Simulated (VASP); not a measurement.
# From VASP inputs to the unnamed code: CaI2 (distorted 1T (CdI2) bulk)

INCAR

```
ISIF = 2
LCHARG = .FALSE.
ISMEAR = -1
LWAVE = .FALSE.
EDIFF = 1E-7
NSW = 0
LREAL = .FALSE.
NBANDS = 19
GGA = PE
LASPH = .TRUE.
IBRION = -1
PREC = Accurate
SIGMA = 0.02
ENCUT = 520
NELM = 120
```

KPOINTS

```
KPOINTS created by Atomic Simulation Environment
0
Gamma
6 6 4
0 0 0
```

POSCAR

```
Ca I
 1.0000000000000000
     4.4451000000000001    0.1686000000000000   -0.1522000000000000
    -2.0764999999999998    3.7999999999999998    0.0408000000000000
    -0.2375000000000000   -0.0636000000000000    7.0480000000000000
 Ca  I
   1   2
Cartesian
  0.1458141000000000  0.0164296600000000  0.0399746200000000
  0.1403703700000002  2.5733398400000000  1.5400013200000000
  2.0346511100000004  1.5325786199999998  5.2084010200000002
```

VASP ran with the recommended PBE PAW datasets (24 valence electrons in the cell).

Problem. Write an unnamed-code input for this cell and level of theory.

Solution. 

```yaml
crystal:
  lattice:
    - [4.4451, 0.1686, -0.1522]
    - [-2.0765, 3.8, 0.0408]
    - [-0.2375, -0.0636, 7.048]
  atoms:
    - { symbol: Ca, position: [0.0345, 0.0029, 0.0064] }
    - { symbol: I, position: [0.3542, 0.6652, 0.2223] }
    - { symbol: I, position: [0.6781, 0.3858, 0.7514] }
kpoints:
  mp_grid: { grid: [6, 6, 4] }
hamiltonian:
  xc: pbe
scf:
  occupations: { method: fermi_dirac, width: 0.02 }
  n_extra_bands: 4
output:
  forces: true
  stress: true
  eigenvalues: true
```

Other inputs would serve too.

|  | VASP | unnamed code |
| --- | --- | --- |
| gap between bands v and c on the k mesh | 3.59 eV | 3.60 eV |
| least direct gap on the k mesh | 4.12 eV | 4.12 eV |
| pressure | 3.3 GPa | 3.2 GPa |
| largest force | 1.36 eV/Å | 1.34 eV/Å |

Datasets and cutoffs are each program's own. VASP's cell holds 24 valence electrons and the unnamed code's 44. The unnamed code's stress includes a Pulay correction; VASP's doesn't.

Cost: the PBE single point behind this (3 atoms in its input) took 2.4 min (wall time) on one MPI rank of Intel Xeon Platinum 8488C. Command: `mpirun -np 1 vasp_std`. The host was shared, so the time is rough.
